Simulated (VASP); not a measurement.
Data:

```yaml
crystal:
  lattice:
    - [2.65824, 0.00000, 0.00000]
    - [0.00000, 2.65824, 0.00000]
    - [0.00000, 0.00000, 3.65404]
  atoms:
    - { symbol: Co, position: [0.00000, 0.00000, 0.00000], spin: 1.8 }
    - { symbol: Pt, position: [0.50000, 0.50000, 0.50000], spin: 0.4 }
```

Calculation: PBEsol GGA, VASP's PBE PAW potentials (set 64) (plane waves; VASP). Numerical set-up: 480 eV cut-off, 12×12×10 Γ-centred mesh, first-order Methfessel-Paxton smearing of 0.10 eV, potentials Co Pt.

Each relaxation starts from this cell; other phases were not tried.

Task: The cell is relaxed at 1 GPa. What happens?

Result: The volume per atom goes from 12.91 to 12.87 Å³ (-0.3 %), and the cell becomes a = 2.656 Å, b = 2.656 Å, c = 3.647 Å, α = 90.00°, β = 90.00°, γ = 90.00°, space group P4/mmm.

Task: The cell is relaxed at 5 GPa. What happens?

Result: The volume per atom goes from 12.91 to 12.68 Å³ (-1.8 %), and the cell becomes a = b = 2.644 Å, c = 3.627 Å, α = β = γ = 90.00°, space group P4/mmm.

Failed runs are left out, and for metals the shear rows, which the mesh's noise covers.

The compound is CoPt in the L1_0 structure. The spin order is the one that the start imposed; others were not tried in this run.
